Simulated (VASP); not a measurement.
Method: LDA (Ceperley-Alder, Perdew-Zunger), VASP's LDA PAW potentials (set 64) (plane waves; VASP).

VASP ran on this input.

KPOINTS:
```
K-points
0
Gamma
 14 14 14
```

### INCAR
```
! general
SYSTEM  = TaC
PREC    = Accurate
ENCUT   = 520   ! plane-wave cut-off (eV)
LREAL   = .FALSE.   ! projection in real space or not
LASPH   = .TRUE.   ! aspherical one-centre terms

! electronic loop
EDIFF   = 1E-7   ! SCF stop (eV)
NELM    = 100
ALGO    = Normal   ! blocked Davidson
LMAXMIX = 6

! smearing
ISMEAR  = 1
SIGMA   = 0.1

! ions
ISIF    = 2   ! forces and stress, cell fixed

! output
LWAVE   = .FALSE.
LCHARG  = .FALSE.
```

File POSCAR:
```
TaC
1
    0.0000000000     2.2106966688     2.2106966688
    2.2106966688     0.0000000000     2.2106966688
    2.2106966688     2.2106966688     0.0000000000
Ta C
1 1
Direct
  0.0000000000   0.0000000000   0.0000000000
  0.5000000000   0.5000000000   0.5000000000
```

POTCAR, in this order: Ta_pv C (LDA.64 set). Program: vasp_std.

The run wrote:

File OUTCAR:
```
 ion  position               nearest neighbor table
   1  0.000  0.000  0.000-   2 2.21   2 2.21   2 2.21   2 2.21   2 2.21   2 2.21
   2  0.500  0.500  0.500-   1 2.21   1 2.21   1 2.21   1 2.21   1 2.21   1 2.21
  LATTYP: Found a face centered cubic cell.
 ALAT       =     4.4213933376
 Subroutine PRICEL returns:
 Original cell was already a primitive cell.
 Subroutine GETGRP returns: Found 48 space group operations
The static configuration has the point symmetry O_h .
The dynamic configuration has the point symmetry O_h .
 Subroutine INISYM returns: Found 48 space group operations
 Subroutine IBZKPT returns following result:
 Found    104 irreducible k-points:

 Following reciprocal coordinates:
            Coordinates               Weight
  0.000000  0.000000  0.000000      1.000000
  0.071429  0.000000  0.000000      8.000000
  0.142857  0.000000  0.000000      8.000000
  0.214286  0.000000  0.000000      8.000000
  0.285714  0.000000  0.000000      8.000000
  0.357143  0.000000  0.000000      8.000000
  0.428571  0.000000  0.000000      8.000000
  0.500000  0.000000  0.000000      4.000000
  0.071429  0.071429  0.000000      6.000000
  0.142857  0.071429  0.000000     24.000000
  0.214286  0.071429  0.000000     24.000000
  0.285714  0.071429  0.000000     24.000000
  0.357143  0.071429  0.000000     24.000000
  0.428571  0.071429  0.000000     24.000000
  0.500000  0.071429  0.000000     24.000000
 -0.428571  0.071429  0.000000     24.000000
 -0.357143  0.071429  0.000000     24.000000
 -0.285714  0.071429  0.000000     24.000000
 -0.214286  0.071429  0.000000     24.000000
 -0.142857  0.071429  0.000000     24.000000
 -0.071429  0.071429  0.000000     12.000000
  0.142857  0.142857  0.000000      6.000000
  0.214286  0.142857  0.000000     24.000000
  0.285714  0.142857  0.000000     24.000000
  0.357143  0.142857  0.000000     24.000000
  0.428571  0.142857  0.000000     24.000000
  0.500000  0.142857  0.000000     24.000000
 -0.428571  0.142857  0.000000     24.000000
 -0.357143  0.142857  0.000000     24.000000
 -0.285714  0.142857  0.000000     24.000000
 -0.214286  0.142857  0.000000     24.000000
 -0.142857  0.142857  0.000000     12.000000
  0.214286  0.214286  0.000000      6.000000
  0.285714  0.214286  0.000000     24.000000
  0.357143  0.214286  0.000000     24.000000
  0.428571  0.214286  0.000000     24.000000
  0.500000  0.214286  0.000000     24.000000
 -0.428571  0.214286  0.000000     24.000000
 -0.357143  0.214286  0.000000     24.000000
 -0.285714  0.214286  0.000000     24.000000
   k-points           NKPTS =    104   k-points in BZ     NKDIM =    104   number of bands    NBANDS=     11
   number of dos      NEDOS =    301   number of ions     NIONS =      2
   total plane-waves  NPLWV =  13824
   dimension x,y,z NGX =    24 NGY =   24 NGZ =   24
   dimension x,y,z NGXF=    48 NGYF=   48 NGZF=   48
   ions per type =               1   1
   PREC   = accura    normal or accurate (medium, high low for compatibility)
   ISTART =      0    job   : 0-new  1-cont  2-samecut
   ICHARG =      2    charge: 1-file 2-atom 10-const
   ISPIN  =      1    spin polarized calculation?
   LNONCOLLINEAR =      F non collinear calculations
   LSORBIT =      F    spin-orbit coupling
   INIWAV =      1    electr: 0-lowe 1-rand  2-diag
   ENCUT  =  520.0 eV  38.22 Ry    6.18 a.u.   5.81  5.81  5.81*2*pi/ulx,y,z
   NELM   =    100;   NELMIN=  2; NELMDL= -5     # of ELM steps
   EDIFF  = 0.1E-06   stopping-criterion for ELM
   LREAL  =      F    real-space projection
   NLSPLINE    = F    spline interpolate recip. space projectors
   LMAXMIX     =    6 max onsite mixed and CHGCAR
...
```

**OSZICAR**
```
       N       E                     dE             d eps       ncg     rms          rms(c)
DAV:   1     0.741869363961E+02    0.74187E+02   -0.82618E+03  2288   0.133E+03
DAV:   2    -0.246322461265E+02   -0.98819E+02   -0.94680E+02  2660   0.317E+02
DAV:   3    -0.277333993927E+02   -0.31012E+01   -0.30570E+01  2900   0.504E+01
DAV:   4    -0.277791653432E+02   -0.45766E-01   -0.45420E-01  2656   0.559E+00
DAV:   5    -0.277800444081E+02   -0.87906E-03   -0.87712E-03  2998   0.594E-01    0.261E+01
DAV:   6    -0.243989434178E+02    0.33811E+01   -0.16249E+01  2496   0.321E+01    0.101E+01
DAV:   7    -0.243190893121E+02    0.79854E-01   -0.35521E-01  2518   0.531E+00    0.606E+00
DAV:   8    -0.242864879645E+02    0.32601E-01   -0.70232E-02  2454   0.232E+00    0.348E-01
DAV:   9    -0.242851409166E+02    0.13470E-02   -0.87965E-03  2597   0.597E-01    0.149E-01
DAV:  10    -0.242849614041E+02    0.17951E-03   -0.11054E-03  2599   0.341E-01    0.279E-02
DAV:  11    -0.242849475439E+02    0.13860E-04   -0.70525E-05  2626   0.816E-02    0.131E-02
DAV:  12    -0.242849476514E+02   -0.10752E-06   -0.20057E-06  2732   0.163E-02    0.137E-03
DAV:  13    -0.242849476370E+02    0.14405E-07   -0.31567E-08  1369   0.218E-03
   1 F= -.24284948E+02 E0= -.24284940E+02  d E =-.241838E-04
```

**OUTCAR**
```
------------------------ aborting loop because EDIFF is reached ----------------------------------------
  FORCE on cell =-STRESS in cart. coord.  units (eV):
  Direction    XX          YY          ZZ          XY          YZ          ZX
  --------------------------------------------------------------------------------------
  Total        0.0004430      0.0004430      0.0004430     -0.0000000      0.0000000     -0.0000000
  in kB        0.0328502      0.0328502      0.0328502     -0.0000000      0.0000000     -0.0000000
  external PRESSURE =       0.0328502 kB  Pullay stress =       0.0000000 kB
  volume of cell :       21.61
      direct lattice vectors                 reciprocal lattice vectors
     0.000000000  2.210696669  2.210696669    -0.226173046  0.226173046  0.226173046
     2.210696669  0.000000000  2.210696669     0.226173046 -0.226173046  0.226173046
     2.210696669  2.210696669  0.000000000     0.226173046  0.226173046 -0.226173046
  FREE ENERGIE OF THE ION-ELECTRON SYSTEM (eV)
  ---------------------------------------------------
  free  energy   TOTEN  =       -24.2849476370 eV

  energy  without entropy=      -24.2849234532  energy(sigma->0) =      -24.28493958
```
(Selected blocks of OUTCAR.)

OUTCAR:
```
 val. band max:        8.5904262398   @ k =   0.5000   0.2143   0.0000

 cond. band min:       8.6432768671   @ k =   0.1429   0.0714   0.0000


 Fermi energy:         8.6299670226

 k-point     1 :       0.0000    0.0000    0.0000
  band No.  band energies     occupation
      1     -26.2379      2.00000
      2     -26.2379      2.00000
      3     -26.2379      2.00000
      4      -6.2456      2.00000
      5       7.1332      2.00000
      6       7.1332      2.00000
      7       7.1332      2.00000
      8       8.0849      2.00000
      9       8.0849      2.00000
     10       8.0849      2.00000
     11       9.1947     -0.00000

 k-point     2 :       0.0714    0.0000    0.0000
  band No.  band energies     occupation
      1     -26.2801      2.00000
      2     -26.2421      2.00000
      3     -26.2421      2.00000
      4      -6.0948      2.00000
      5       6.4175      2.00000
      6       6.7994      2.00000
      7       6.7994      2.00000
      8       7.6531      2.00000
      9       7.6531      2.00000
     10       8.5079      2.07091
     11      10.2548     -0.00000

 k-point     3 :       0.1429    0.0000    0.0000
  band No.  band energies     occupation
      1     -26.3964      2.00000
      2     -26.2538      2.00000
      3     -26.2538      2.00000
      4      -5.6586      2.00000
      5       5.2138      2.00000
      6       5.7621      2.00000
      7       5.7621      2.00000
      8       7.9366      2.00000
      9       7.9366      2.00000
     10       8.9764     -0.00001
     11      11.8729      0.00000

 k-point     4 :       0.2143    0.0000    0.0000
  band No.  band energies     occupation
      1     -26.5602      2.00000
      2     -26.2705      2.00000
      3     -26.2705      2.00000
      4      -4.9817      2.00000
      5       3.9250      2.00000
      6       4.7808      2.00000
      7       4.7808      2.00000
      8       8.5601      1.91901
      9       8.5601      1.91901
...
```

Unless said otherwise, spin-orbit coupling is left out, though it shifts the bands of the heavy elements here.

The compound is TaC in the rock salt structure. It was relaxed first. The electron count is odd and the run is not spin-polarised, which forces a metal.
